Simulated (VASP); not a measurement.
Computed with RPA correlation on PBE orbitals, VASP's PBE PAW potentials (set 64) (plane waves; VASP).

The input files of a VASP run:

POSCAR:
```
NaF
3.2296560
  0.0000000000   0.7071068869   0.7071068869
  0.7071068869   0.0000000000   0.7071068869
  0.7071068869   0.7071068869   0.0000000000
Na F
1 1
Cartesian
  0.0000000000   0.0000000000   0.0000000000
  0.7071068869   0.7071068869   0.7071068869
```

KPOINTS:
```
Automatic mesh
0
Gamma
4 4 4
0 0 0
```

INCAR:
```
# general
SYSTEM  = NaF
PREC    = Normal
ENCUT   = 500   # plane-wave cut-off (eV)
LREAL   = .FALSE.   # projection in real space or not
LASPH   = .TRUE.   # aspherical one-centre terms
NBANDS  = 620

# electronic loop
ALGO    = ACFDT

# smearing
ISMEAR  = 0   # Gaussian
SIGMA   = 0.01

# functional
GGA     = PE   # PBE

# output
LWAVE   = .FALSE.
LCHARG  = .FALSE.

# other
NOMEGA  = 12
ENCUTGW = 300
```

POTCAR, in this order: Na_sv_GW F_GW_new (PBE.64 set). Program: vasp_std. Read from the step before: WAVECAR, WAVEDER.

What VASP printed:

**OSZICAR**
```
energies w=
    0.000    1.364    0.000    4.352    0.000    8.188    0.000   13.669
    0.000   22.013    0.000   35.177    0.000   56.439    0.000   91.479
    0.000  150.704    0.000  255.545    0.000  463.388    0.000 1047.593
NQ=   1    0.0000    0.0000    0.0000,
 performed       3689000 updates of chi_q(r,r)
NQ=   2    0.2500    0.0000    0.0000,
 performed       7378000 updates of chi_q(r,r)
NQ=   3    0.5000    0.0000    0.0000,
 performed      11067000 updates of chi_q(r,r)
NQ=   4    0.2500    0.2500    0.0000,
 performed      14756000 updates of chi_q(r,r)
NQ=   5    0.5000    0.2500    0.0000,
 performed      18445000 updates of chi_q(r,r)
NQ=   6   -0.2500    0.2500    0.0000,
 performed      22134000 updates of chi_q(r,r)
NQ=   7    0.5000    0.5000    0.0000,
 performed      25823000 updates of chi_q(r,r)
NQ=   8   -0.2500    0.5000    0.2500,
 performed      29512000 updates of chi_q(r,r)
```

File OUTCAR:
```


      cutoff energy     smooth cutoff   RPA   correlation   Hartree contr. to MP2
---------------------------------------------------------------------------------
            300.000           240.000      -17.0648774635      -24.1692128181
            285.714           228.571      -16.7809362449      -23.7974805559
            272.109           217.687      -16.4758757228      -23.3935079007
            259.151           207.321      -16.1549238461      -22.9638113622
            246.811           197.449      -15.8131615420      -22.5015738433
            235.058           188.046      -15.4568505756      -22.0151875222
            223.865           179.092      -15.0861612917      -21.5046632375
            213.204           170.564      -14.6989019588      -20.9669548209
  linear regression
  converged value                          -20.5857657129      -28.9530284743
```
(Selected blocks of OUTCAR.)

The mesh is coarse, so the correlation energy is not converged in k-points.

The compound is NaF in the rock salt structure. This cell is one point of a volume scan, at 0.96 of the reference volume. The k-mesh is coarse (spacing up to 0.60 per Å, 2π included), so the numbers may not be converged in it.
